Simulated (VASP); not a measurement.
Write the native input for VASP 6.6.1 that does the following.

* Task: single point
* Functional: PBE
* Potentials or basis: VASP PAW PBE potentials, release 64 (Cs_sv, Li_sv, P)
* Cutoff: 520 eV
* k mesh: 6 × 6 × 6
* Occupations: fermi-dirac, width 0.05 eV
* Spin: no spin polarisation
* Further INCAR settings: ALGO = Normal; EDIFF = 1e-07; NBANDS = 21

The structure of Cs2LiP lies in POSCAR:

```
Cs2LiP
1.0
    2.9569167700      1.7071767000      5.2542603600
   -2.9569167700      1.7071767000      5.2542603600
    0.0000000000     -3.4143533900      5.2542603600
Cs Li P
2 1 1
Direct
    0.9196646600      0.9196646600      0.9196646600
    0.4762241200      0.4762241200      0.4762241200
    0.1467750300      0.1467750300      0.1467750300
    0.3085484500      0.3085484500      0.3085484500
```

The cell was built by a generator and needn't be a form met in nature.

The input as run:

INCAR

```
  PREC = Accurate
  ENCUT = 520
  EDIFF = 1E-7
  ISMEAR = -1
  SIGMA = 0.05
  LREAL = F
  LASPH = T
  NELM = 80
  ALGO = Normal
  ISIF = 2
  LWAVE = F
  LCHARG = T
  GGA = PE
  LELF = T
  LVHAR = T
  NBANDS = 21
```

KPOINTS

```
Automatic mesh
0
Gamma
  6 6 6
```

Potentials or basis: VASP PAW PBE potentials, release 64 (Cs_sv, Li_sv, P).

The run is started by

```sh
$ cat potpaw_PBE.64/Cs_sv/POTCAR potpaw_PBE.64/Li_sv/POTCAR potpaw_PBE.64/P/POTCAR > POTCAR
$ mpirun -np 1 vasp_std > vasp.out
```

It gave:

* Largest force: 3.793 eV/Å
* Band gap on the k mesh: 0.17 eV, indirect (least direct gap 0.58 eV)

Caveat: spin-orbit coupling is left out, which moves the levels of the heavy elements; forces of over 1 eV/Å show positions far from the minimum, so gaps and moduli don't describe the material at rest.

It took 110 s on 1 thread of AMD EPYC 9R45 96-Core Processor (Zen 5), with other jobs on the host, peak memory 0.34 GiB.
